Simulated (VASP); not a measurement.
Set up this calculation in VASP 6.6.1, as the native input.

| Quantity | Value |
| --- | --- |
| Task | single point |
| Functional | PBE |
| Dispersion | D3(BJ) |
| Potentials or basis | VASP PAW PBE potentials, release 64 (Al, O, F, W_sv) |
| Cutoff | 400 eV |
| k mesh | 1 × 1 × 1 |
| Occupations | gaussian, width 0.05 eV |
| Spin | no spin polarisation |
| Further INCAR settings | LREAL = Auto; ALGO = Normal; EDIFF = 1e-06; NBANDS = 269; ISYM = 0 |

The structure of Al32WO48F6 lies in POSCAR:

```
Al32WO48F6
1.0
    9.5180000000      0.0000000000      0.0000000000
   -4.7590000000      8.2428297932      0.0000000000
    0.0000000000      0.0000000000     23.6715122133
Al O F W
32 48 6 1
Direct
    0.0000000000      0.0000000000      0.1970793680
    0.3333333333      0.1666666667      0.3800137447
    0.3333333333      0.1666666667      0.2678822892
    0.1666666667      0.3333333333      0.4508166659
    0.0000000000      0.0000000000      0.3593494775
    0.3333333333      0.1666666667      0.1056121796
    0.1666666667      0.3333333333      0.1764151008
    0.1666666667      0.3333333333      0.2885465564
    0.0000000000      0.5000000000      0.1970793680
    0.3333333333      0.6666666667      0.3800137447
    0.3333333333      0.6666666667      0.2678822892
    0.1666666667      0.8333333333      0.4508166659
    0.0000000000      0.5000000000      0.3593494775
    0.3333333333      0.6666666667      0.1056121796
    0.1666666667      0.8333333333      0.1764151008
    0.1666666667      0.8333333333      0.2885465564
    0.5000000000      0.0000000000      0.1970793680
    0.8333333333      0.1666666667      0.3800137447
    0.8333333333      0.1666666667      0.2678822892
    0.6666666667      0.3333333333      0.4508166659
    0.5000000000      0.0000000000      0.3593494775
    0.8333333333      0.1666666667      0.1056121796
    0.6666666667      0.3333333333      0.1764151008
    0.6666666667      0.3333333333      0.2885465564
    0.5000000000      0.5000000000      0.1970793680
    0.8333333333      0.6666666667      0.3800137447
    0.8333333333      0.6666666667      0.2678822892
    0.6666666667      0.8333333333      0.4508166659
    0.5000000000      0.5000000000      0.3593494775
    0.8333333333      0.6666666667      0.1056121796
    0.6666666667      0.8333333333      0.1764151008
    0.6666666667      0.8333333333      0.2885465564
    0.1531200000      0.0000000000      0.1410136402
    0.0000000000      0.1531200000      0.1410136402
    0.3468800000      0.3468800000      0.1410136402
    0.4864533333      0.1666666667      0.3239480170
    0.3333333333      0.3197866667      0.3239480170
    0.1802133333      0.0135466667      0.3239480170
    0.3468800000      0.0000000000      0.4154152053
    0.0000000000      0.3468800000      0.4154152053
    0.1531200000      0.1531200000      0.4154152053
    0.0135466667      0.3333333333      0.2324808286
    0.1666666667      0.1802133333      0.2324808286
    0.3197866667      0.4864533333      0.2324808286
    0.1531200000      0.5000000000      0.1410136402
    0.0000000000      0.6531200000      0.1410136402
    0.3468800000      0.8468800000      0.1410136402
    0.4864533333      0.6666666667      0.3239480170
    0.3333333333      0.8197866667      0.3239480170
    0.1802133333      0.5135466667      0.3239480170
    0.3468800000      0.5000000000      0.4154152053
    0.0000000000      0.8468800000      0.4154152053
    0.1531200000      0.6531200000      0.4154152053
    0.0135466667      0.8333333333      0.2324808286
    0.1666666667      0.6802133333      0.2324808286
    0.3197866667      0.9864533333      0.2324808286
    0.6531200000      0.0000000000      0.1410136402
    0.5000000000      0.1531200000      0.1410136402
    0.8468800000      0.3468800000      0.1410136402
    0.9864533333      0.1666666667      0.3239480170
    0.8333333333      0.3197866667      0.3239480170
    0.6802133333      0.0135466667      0.3239480170
    0.8468800000      0.0000000000      0.4154152053
    0.5000000000      0.3468800000      0.4154152053
    0.6531200000      0.1531200000      0.4154152053
    0.5135466667      0.3333333333      0.2324808286
    0.6666666667      0.1802133333      0.2324808286
    0.8197866667      0.4864533333      0.2324808286
    0.6531200000      0.5000000000      0.1410136402
    0.5000000000      0.6531200000      0.1410136402
    0.8468800000      0.8468800000      0.1410136402
    0.9864533333      0.6666666667      0.3239480170
    0.8333333333      0.8197866667      0.3239480170
    0.6802133333      0.5135466667      0.3239480170
    0.8468800000      0.5000000000      0.4154152053
    0.5000000000      0.8468800000      0.4154152053
    0.6531200000      0.6531200000      0.4154152053
    0.5135466667      0.8333333333      0.2324808286
    0.6666666667      0.6802133333      0.2324808286
    0.8197866667      0.9864533333      0.2324808286
    0.6666666667      0.8333333333      0.5207488268
    0.8209825439      0.6031370821      0.5545489436
    0.6531249752      0.6531208848      0.6254782460
    0.4852584688      0.7031020547      0.5545523485
    0.8077529422      0.8758083808      0.5545549718
    0.4984926164      0.4304305718      0.5545560315
    0.6531200000      0.6531200000      0.5493483471
```

The cell was built by a generator and needn't be a form met in nature.

These files were run (other wordings do the same):

INCAR

```
SYSTEM = Al32WO48F6
PREC = Accurate
ENCUT = 400
EDIFF = 1E-6
ISMEAR = 0
SIGMA = 0.05
LREAL = Auto
LASPH = .True.
NELM = 100
ALGO = Normal
ISIF = 2
LWAVE = .False.
LCHARG = .False.
GGA = PE
IVDW = 12
NBANDS = 269
ISYM = 0
LUSENCCL = .False.
```

KPOINTS

```
regular mesh
0
Gamma
  1 1 1
  0 0 0
```

Potentials or basis: VASP PAW PBE potentials, release 64 (Al, O, F, W_sv).

Launch:

```bash
$ cat potpaw_PBE.64/Al/POTCAR potpaw_PBE.64/O/POTCAR potpaw_PBE.64/F/POTCAR potpaw_PBE.64/W_sv/POTCAR > POTCAR
$ mpirun -np 1 vasp_gam > vasp.out
```

Results of the run:

```json
{"Largest force": "28.664 eV/Å", "Band gap on the k mesh": "0.04 eV, direct", "Dispersion energy per atom": "-0.170 eV"}
```

Caveat: spin-orbit coupling is left out, which moves the levels of the heavy elements.

It took 3.2 min on 1 × NVIDIA H100 80GB with 1 thread of AMD EPYC 7R13 Processor (Zen 3), with other jobs on the host, peak memory 1.9 GiB.
